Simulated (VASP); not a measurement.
All values below come from LDA (Ceperley-Alder, Perdew-Zunger), VASP's LDA PAW potentials (set 64) (plane waves; VASP).

The input files of a VASP run:

INCAR:
```
ALGO = Normal
EDIFF = 1E-6
EDIFFG = -0.02
ENCUT = 520
IBRION = 2
ISIF = 3
ISMEAR = 0
LASPH = T
LCHARG = F
LMAXMIX = 4
LREAL = F
LWAVE = F
NELM = 100
NSW = 60
PREC = Accurate
SIGMA = 0.05
SYSTEM = PbI2
```

File POSCAR:
```
PbI2
1
    2.2275510081    -3.8582316704     0.0000000000
    2.2275510081     3.8582316704    -0.0000000000
   -0.0000000000     0.0000000000     6.7959772559
Pb I
1 2
Direct
  1.0000000000   0.0000000000   1.0000000000
  0.3333330000   0.6666670000   0.2744976292
  0.6666670000   0.3333330000   0.7255023708
```

### KPOINTS
```
Automatic mesh
0
Gamma
5 5 3
0 0 0
```

POTCAR, in this order: Pb_d I (LDA.64 set). Program: vasp_std.

Output of the run:

File OSZICAR:
```
       N       E                     dE             d eps       ncg     rms          rms(c)
DAV:   1     0.236205831850E+03    0.23621E+03   -0.11934E+04   432   0.139E+03
DAV:   2     0.113891522338E+02   -0.22482E+03   -0.21871E+03   488   0.339E+02
DAV:   3    -0.936365483591E+01   -0.20753E+02   -0.20547E+02   560   0.109E+02
DAV:   4    -0.101780372373E+02   -0.81438E+00   -0.81226E+00   610   0.246E+01
DAV:   5    -0.101931463203E+02   -0.15109E-01   -0.15106E-01   506   0.279E+00    0.413E+00
DAV:   6    -0.100582615339E+02    0.13488E+00   -0.33570E-01   560   0.455E+00    0.275E+00
DAV:   7    -0.100485806242E+02    0.96809E-02   -0.13033E-01   524   0.201E+00    0.899E-01
DAV:   8    -0.100469356875E+02    0.16449E-02   -0.19497E-02   500   0.129E+00    0.197E-01
DAV:   9    -0.100469438878E+02   -0.82003E-05   -0.16774E-03   470   0.328E-01    0.647E-02
DAV:  10    -0.100469503630E+02   -0.64752E-05   -0.14509E-04   508   0.987E-02    0.229E-02
DAV:  11    -0.100469535664E+02   -0.32034E-05   -0.17799E-05   562   0.261E-02    0.700E-03
DAV:  12    -0.100469527930E+02    0.77342E-06   -0.55170E-06   428   0.187E-02
   1 F= -.10046953E+02 E0= -.10046953E+02  d E =-.100470E+02
       N       E                     dE             d eps       ncg     rms          rms(c)
DAV:   1    -0.100609215491E+02   -0.13968E-01   -0.41258E-01   540   0.923E+00    0.640E-01
DAV:   2    -0.100496459597E+02    0.11276E-01   -0.23934E-02   554   0.222E+00    0.241E-01
DAV:   3    -0.100475490334E+02    0.20969E-02   -0.76855E-03   556   0.115E+00    0.861E-02
DAV:   4    -0.100475228288E+02    0.26205E-04   -0.17121E-04   554   0.112E-01    0.719E-02
DAV:   5    -0.100475061883E+02    0.16640E-04   -0.48674E-05   586   0.742E-02    0.230E-02
DAV:   6    -0.100475057436E+02    0.44467E-06   -0.42508E-06   446   0.191E-02
   2 F= -.10047506E+02 E0= -.10047506E+02  d E =-.552951E-03
       N       E                     dE             d eps       ncg     rms          rms(c)
DAV:   1    -0.100479953735E+02   -0.48919E-03   -0.14087E-02   540   0.169E+00    0.119E-01
DAV:   2    -0.100476063563E+02    0.38902E-03   -0.82887E-04   554   0.415E-01    0.446E-02
DAV:   3    -0.100475349015E+02    0.71455E-04   -0.26210E-04   556   0.211E-01    0.162E-02
DAV:   4    -0.100475339790E+02    0.92251E-06   -0.59351E-06   552   0.209E-02
   3 F= -.10047534E+02 E0= -.10047534E+02  d E =-.581186E-03
       N       E                     dE             d eps       ncg     rms          rms(c)
DAV:   1    -0.100476740177E+02   -0.13912E-03   -0.45370E-03   540   0.957E-01    0.673E-02
DAV:   2    -0.100475467791E+02    0.12724E-03   -0.26647E-04   556   0.236E-01    0.244E-02
DAV:   3    -0.100475231784E+02    0.23601E-04   -0.86945E-05   556   0.121E-01    0.102E-02
DAV:   4    -0.100475228687E+02    0.30963E-06   -0.18075E-06   358   0.117E-02
   4 F= -.10047523E+02 E0= -.10047523E+02  d E =-.570076E-03
```

OUTCAR:
```
------------------------ aborting loop because EDIFF is reached ----------------------------------------
  FORCE on cell =-STRESS in cart. coord.  units (eV):
  Direction    XX          YY          ZZ          XY          YZ          ZX
  --------------------------------------------------------------------------------------
  Total        0.0190587      0.0190587     -0.0397605      0.0000000     -0.0000000     -0.0000000
  in kB        0.2599813      0.2599813     -0.5423760      0.0000000     -0.0000000     -0.0000000
  external PRESSURE =      -0.0074711 kB  Pullay stress =       0.0000000 kB
  volume of cell :      117.45
      direct lattice vectors                 reciprocal lattice vectors
     2.232049928 -3.866024029  0.000000000     0.224009326 -0.129331840 -0.000000000
     2.232049928  3.866024029 -0.000000000     0.224009326  0.129331840  0.000000000
     0.000000000 -0.000000000  6.805555021     0.000000000  0.000000000  0.146938787
  FREE ENERGIE OF THE ION-ELECTRON SYSTEM (eV)
  ---------------------------------------------------
  free  energy   TOTEN  =       -10.0475228687 eV

  energy  without entropy=      -10.0475228687  energy(sigma->0) =      -10.04752287

 reached required accuracy - stopping structural energy minimisation
```
(Selected blocks of OUTCAR.)

**CONTCAR**
```
PbI2
   1.00000000000000
     2.2320499280515387   -3.8660240292314967    0.0000000000000000
     2.2320499280515387    3.8660240292314967   -0.0000000000000000
     0.0000000000000000   -0.0000000000000000    6.8055550211681695
  Pb              I
     1     2
Direct
     0.0000000000000000    0.0000000000000000    0.0000000000000000
     0.3333330000000032    0.6666669999999968    0.2747007467238111
     0.6666669999999968    0.3333330000000032    0.7252992532761889
```

The compound is PbI2 in the 1T layered structure. This run relaxes it. Symmetry was kept, so distortions that lower it aren't found. The start is the result of an earlier pass.
